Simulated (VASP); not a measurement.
# AlRh in VASP: relaxation of the atoms with PBEsol

Aim: the relaxation of the atoms of AlRh with PBEsol.

Program: VASP 6.6.1. These are calculated values, not measurements. Logs are shortened: lines on timing, memory, paths and dates and some standing lists are left out, and cuts for length are marked.

### 1 The structure

The cell holds a slab with vacuum, 4 atoms: a = 2.972 Å, b = 4.203 Å, c = 16.101 Å, α = 90.00°, β = 90.00°, γ = 90.00°.

The cell was built by a generator and needn't be a form met in nature.

### 2 Relaxation of the atoms, PBEsol

Input file INCAR:

```
PREC = Accurate
ENCUT = 520
EDIFF = 1E-7
ISMEAR = 1
SIGMA = 0.1
LREAL = False
LASPH = True
NELM = 120
ALGO = Normal
ISIF = 2
LWAVE = False
LCHARG = False
LDIPOL = True
IDIPOL = 3
DIPOL = 0.5 0.5 0.500
GGA = PS
IBRION = 2
NSW = 90
EDIFFG = -0.01
KPAR = 2
```

Input file KPOINTS:

```
Automatic mesh
0
Gamma
  13 9 1
```

Input file POSCAR:

```
AlRh
1.0
    2.9717100000      0.0000000000      0.0000000000
    0.0000000000      4.2026325400      0.0000000000
    0.0000000000      0.0000000000     16.1012800800
Rh Al
2 2
Direct
    0.0000000000      0.0000000000      0.4347480400
    0.0000000000      0.5000000000      0.5652519600
    0.5000000000      0.5000000000      0.4347480400
    0.5000000000      0.0000000000      0.5652519600
```

Potentials or basis: VASP PAW PBE potentials, release 64 (Rh_pv, Al).

On the command line:

```sh
$ cat potpaw_PBE.64/Rh_pv/POTCAR potpaw_PBE.64/Al/POTCAR > POTCAR
$ mpirun -np 2 vasp_std > vasp.out
```

OUTCAR:

```text
PREC = Accurate
   ENCUT = 520
   EDIFF = 1E-7
   ISMEAR = 1
   LREAL = False
   LASPH = True
   NELM = 120
   ISIF = 2
   GGA = PS
   IBRION = 2
   NSW = 90
   EDIFFG = -0.01

 ion  position               nearest neighbor table
   1  0.000  0.000  0.435-   4 2.57   4 2.57   3 2.57   3 2.57   3 2.57   3 2.57   2 2.97   2 2.97

   2  0.000  0.500  0.565-   3 2.57   3 2.57   4 2.57   4 2.57   4 2.57   4 2.57   1 2.97   1 2.97

   3  0.500  0.500  0.435-   2 2.57   2 2.57   1 2.57   1 2.57   1 2.57   1 2.57   4 2.97   4 2.97

   4  0.500  0.000  0.565-   1 2.57   1 2.57   2 2.57   2 2.57   2 2.57   2 2.57   3 2.97   3 2.97

  LATTYP: Found a simple orthorhombic cell.
 ALAT       =     2.9717100000
 B/A-ratio  =     1.4142135471
 C/A-ratio  =     5.4181868621

  Lattice vectors:

 A1 = (   2.9717100000,   0.0000000000,   0.0000000000)
 A2 = (   0.0000000000,   4.2026325400,   0.0000000000)
 A3 = (   0.0000000000,   0.0000000000,  16.1012800800)

Analysis of symmetry for initial positions (statically):
=====================================================================
 Subroutine PRICEL returns:
 Original cell was already a primitive cell.

 Routine SETGRP: Setting up the symmetry group for a
 simple orthorhombic supercell.

 Subroutine GETGRP returns: Found  8 space group operations
 (whereof  4 operations were pure point group operations)
 out of a pool of  8 trial point group operations.

The static configuration has the point symmetry C_2v.
 The point group associated with its full space group is D_2h.

Analysis of symmetry for dynamics (positions and initial velocities):
=====================================================================
 Subroutine PRICEL returns:
 Original cell was already a primitive cell.

 Routine SETGRP: Setting up the symmetry group for a
 simple orthorhombic supercell.

 Subroutine GETGRP returns: Found  8 space group operations
 (whereof  4 operations were pure point group operations)
 out of a pool of  8 trial point group operations.

The dynamic configuration has the point symmetry C_2v.
 The point group associated with its full space group is D_2h.

 Subroutine INISYM returns: Found  8 space group operations
 (whereof  4 operations are pure point group operations),
 and found     1 'primitive' translations

----------------------------------------------------------------------------------------

                                     Primitive cell

  volume of cell :     201.0890

  direct lattice vectors                    reciprocal lattice vectors
     2.971710000  0.000000000  0.000000000     0.336506590  0.000000000  0.000000000
     0.000000000  4.202632540  0.000000000     0.000000000  0.237946095  0.000000000
     0.000000000  0.000000000 16.101280080     0.000000000  0.000000000  0.062106863

  length of vectors
     2.971710000  4.202632540 16.101280080     0.336506590  0.237946095  0.062106863

  position of ions in fractional coordinates (direct lattice)
     0.000000000  0.000000000  0.434748040
     0.000000000  0.500000000  0.565251960
     0.500000000  0.500000000  0.434748040
     0.500000000  0.000000000  0.565251960

  ion indices of the primitive-cell ions
   primitive index   ion index
                 1           1
                 2           2
                 3           3
                 4           4

----------------------------------------------------------------------------------------

 KPOINTS: Automatic mesh

Automatic generation of k-mesh.
 Grid dimensions read from file:
 generate k-points for:   13    9    1

 Generating k-lattice:

  Cartesian coordinates                     Fractional coordinates (reciprocal lattice)
     0.025885122  0.000000000  0.000000000     0.076923077  0.000000000  0.000000000
     0.000000000  0.026438455  0.000000000     0.000000000  0.111111111  0.000000000
     0.000000000  0.000000000  0.062106863     0.000000000  0.000000000  1.000000000

  Length of vectors
     0.025885122  0.026438455  0.062106863

  Shift w.r.t. Gamma in fractional coordinates (k-lattice)
     0.000000000  0.000000000  0.000000000

 Subroutine IBZKPT returns following result:
 ===========================================

 Found     35 irreducible k-points:

 Following reciprocal coordinates:
            Coordinates               Weight
  0.000000  0.000000  0.000000      1.000000
  0.076923  0.000000  0.000000      2.000000
  0.153846  0.000000  0.000000      2.000000
  0.230769  0.000000  0.000000      2.000000
  0.307692  0.000000  0.000000      2.000000
  0.384615  0.000000  0.000000      2.000000
[... 16 lines left out ...]
  0.076923  0.333333  0.000000      4.000000
  0.153846  0.333333  0.000000      4.000000
 [... further k-points ...]
   k-points           NKPTS =     35   k-points in BZ     NKDIM =     35   number of bands    NBANDS=     22
   number of dos      NEDOS =    301   number of ions     NIONS =      4
   total plane-waves  NPLWV =  92160
   dimension x,y,z NGX =    24 NGY =   32 NGZ =  120
   dimension x,y,z NGXF=    48 NGYF=   64 NGZF=  240
   ions per type =               2   2
   NGX,Y,Z   is equivalent  to a cutoff of  13.43, 12.66, 12.39 a.u.
   NGXF,Y,Z  is equivalent  to a cutoff of  26.85, 25.32, 24.78 a.u.
 SYSTEM =  unknown system
   PREC   = accura    normal or accurate (medium, high low for compatibility)
   ISTART =      0    job   : 0-new  1-cont  2-samecut
   ICHARG =      2    charge: 1-file 2-atom 10-const
   ISPIN  =      1    spin polarized calculation?
   LNONCOLLINEAR =      F non collinear calculations
   LSORBIT =      F    spin-orbit coupling
   LASPH  =      T    aspherical Exc in radial PAW
   ENCUT  =  520.0 eV  38.22 Ry    6.18 a.u.   5.53  7.81 29.94*2*pi/ulx,y,z
   NELM   =    120;   NELMIN=  2; NELMDL= -5     # of ELM steps
   EDIFF  = 0.1E-06   stopping-criterion for ELM
   LREAL  =      F    real-space projection
   EDIFFG = -.1E-01   stopping-criterion for IOM
   NSW    =     90    number of steps for IOM
   IBRION =      2    ionic relax: 0-MD 1-quasi-New 2-CG
   NFREE  =      1    steps in history (QN), initial steepest desc. (CG)
   ISIF   =      2    stress and relaxation
   ISYM   =      2    0-nonsym 1-usesym 2-fastsym
   POTIM  = 0.5000    time-step for ionic-motion
   TEBEG  =    0.0;   TEEND  =   0.0 temperature during run
   PSTRESS=    0.0 pullay stress
   NELECT =      36.0000    total number of electrons
   NUPDOWN=      -1.0000    fix difference up-down
   EMIN   =  10.00;   EMAX   =-10.00  energy-range for DOS
   EFERMI =   0.00;   METHOD = LEGACY
   ISMEAR =     1;   SIGMA  =   0.10  broadening in eV -4-tet -1-fermi 0-gaus
   EFERMI_NEDOS =   21; number of points for ismear=-14 and -15
   IALGO  =     38    algorithm
   IMIX   =      4    mixing-type and parameters
     AMIX     =   0.40;   BMIX     =  1.00
     AMIX_MAG =   1.60;   BMIX_MAG =  1.00
  volume/ion in A,a.u.               =      50.27       339.25
  Fermi-wavevector in a.u.,A,eV,Ry     =   0.922670  1.743593 11.582903  0.851319
  Thomas-Fermi vector in A             =   2.048222
   LORBIT       =      0    0 simple, 1 ext, 2 COOP (PROOUT), +10 PAW based schemes
   GGA     = PS    functional components
   LHFCALC =     F    Hartree Fock is set to
   AEXX    =    0.0000 exact exchange contribution
   IVDW    =     0    specifies the selected vdW correction
   LEPSILON=     F    determine dielectric tensor
   LRPA    =     F    only Hartree local field effects (RPA)
 conjugate gradient relaxation of ions
 non-spin polarized calculation
 Methfessel and Paxton  Order N= 1 SIGMA  =   0.10
  energy-cutoff  :      520.00
  volume of cell :      201.09
 maximum number of plane-waves:      5471
 NGX is ok and might be reduce to    24
   NGX = 11   NGY = 15   NGZ = 59

 dipolmoment           0.000000      0.000000      0.000000 electrons x Angstroem

--------------------------------------- Ionic step        1  -------------------------------------------

 number of electron      35.9999991 magnetization

 Free energy of the ion-electron system (eV)
  ---------------------------------------------------
  ext. energy  EPLUGINS =         0.00000000
  ---------------------------------------------------
  free energy    TOTEN  =       -25.29801335 eV

  energy without entropy =      -25.29810989  energy(sigma->0) =      -25.29804553

------------------------ aborting loop because EDIFF is reached ----------------------------------------

  FORCE on cell =-STRESS in cart. coord.  units (eV):
  Direction    XX          YY          ZZ          XY          YZ          ZX
  --------------------------------------------------------------------------------------
  -------------------------------------------------------------------------------------
  Total       -5.1101659     -5.2579775     -1.4406169      0.0000000      0.0000000      0.0000000
  in kB      -40.7152713    -41.8929607    -11.4781220      0.0000000      0.0000000      0.0000000
  external PRESSURE =     -31.3621180 kB  Pullay stress =       0.0000000 kB
[... 137 lines left out ...]
  energy  without entropy=      -25.3274372079  energy(sigma->0) =      -25.32680874

--------------------------------------- Ionic step        5  -------------------------------------------

 number of electron      35.9999990 magnetization

 dipolmoment           0.000000      0.000000     -0.000000 electrons x Angstroem

 Free energy of the ion-electron system (eV)
  ---------------------------------------------------
  ext. energy  EPLUGINS =         0.00000000
  ---------------------------------------------------
  free energy    TOTEN  =       -25.32772931 eV

  energy without entropy =      -25.32872580  energy(sigma->0) =      -25.32806147

 E-fermi :  -0.6560     XC(G=0):  -4.5662

 val. band max:       -0.6585278186   @ k =   0.0000   0.4444   0.0000
 cond. band min:      -0.6556357669   @ k =   0.4615   0.4444   0.0000
 fundamental gap:      0.0028920518
 Fermi energy:        -0.6559660355

 k-point     1 :       0.0000    0.0000    0.0000
  band No.  band energies     occupation
      1     -46.3623      2.00000
      2     -46.2675      2.00000
      3     -46.2582      2.00000
      4     -46.2432      2.00000
      5     -46.2404      2.00000
      6     -46.1593      2.00000
[... 574 lines left out ...]
      6     -46.1642      2.00000
[... 14 lines left out ...]
     21       1.6960      0.00000
     22       4.1146      0.00000

 [... further k-points ...]

------------------------ aborting loop because EDIFF is reached ----------------------------------------

 vacuum level on the upper side and lower side of the slab       (xc-potential included)        -0.216        -0.216

  FORCE on cell =-STRESS in cart. coord.  units (eV):
  Direction    XX          YY          ZZ          XY          YZ          ZX
  --------------------------------------------------------------------------------------
  -------------------------------------------------------------------------------------
  Total       -4.8109626     -4.5357615     -0.0106189      0.0000000      0.0000000      0.0000000
  in kB      -38.3313675    -36.1387015     -0.0846062      0.0000000      0.0000000      0.0000000
  external PRESSURE =     -24.8515584 kB  Pullay stress =       0.0000000 kB

 VOLUME and BASIS-vectors are now :
 -----------------------------------------------------------------------------
  energy-cutoff  :      520.00
  volume of cell :      201.09
      direct lattice vectors                 reciprocal lattice vectors
     2.971710000  0.000000000  0.000000000     0.336506590  0.000000000  0.000000000
     0.000000000  4.202632540  0.000000000     0.000000000  0.237946095  0.000000000
     0.000000000  0.000000000 16.101280080     0.000000000  0.000000000  0.062106863
[... 10 lines left out ...]
  FREE ENERGIE OF THE ION-ELECTRON SYSTEM (eV)
  ---------------------------------------------------
  free  energy   TOTEN  =       -25.3277293101 eV

  energy  without entropy=      -25.3287257963  energy(sigma->0) =      -25.32806147

 reached required accuracy - stopping structural energy minimisation

 vacuum level on the upper side and lower side of the slab         3.984         3.984
```

Wall time 4.2 min (2 MPI ranks of Intel Xeon Platinum 8488C (Sapphire Rapids), shared host); peak memory 0.37 GiB.

Results:

```
Free energy                  : -25.3277 eV
Energy gained by relaxing    : 7.4 meV/atom
Ionic steps                  : 5
Largest force after relaxing : 0.004 eV/Å
Band gap on the k mesh       : none (metal or under the smearing width)
```

Forces in eV/Å, atoms in the order of the input:
```
Rh   0.000  0.000  0.002
Rh   0.000  0.000 -0.002
Al   0.000  0.000 -0.004
Al   0.000  0.000  0.004
```

Step by step:
| step | energy change (eV) | largest force (eV/Å) | pressure (GPa) |
| --- | --- | --- | --- |
| 1 | 0.0000 | 0.5483 | -3.14 |
| 2 | -0.0223 | 0.2589 | -2.71 |
| 3 | -0.0276 | 0.0934 | -2.36 |
| 4 | -0.0285 | 0.0707 | -2.40 |
| 5 | -0.0297 | 0.0041 | -2.49 |

Final structure:
```xyz
4
Lattice="2.9717 0.0000 0.0000 0.0000 4.2026 0.0000 0.0000 0.0000 16.1013" Properties=species:S:1:pos:R:3 pbc="T T T"
Rh    0.0000    0.0000    7.0545
Rh    0.0000    2.1013    9.0468
Al    1.4859    2.1013    6.9907
Al    1.4859    0.0000    9.1105
```

Levels at points of the mesh, in eV from the Fermi level:
```tsv
k point	band 16	band 17	band 18	band 19	band 20	band 21
(0.00, 0.00, 0.00)	-0.98	-0.86	-0.63	-0.57	0.28	4.10
```

Caveat: the PAW data sets were made with another functional, which shifts forces and pressure a little.
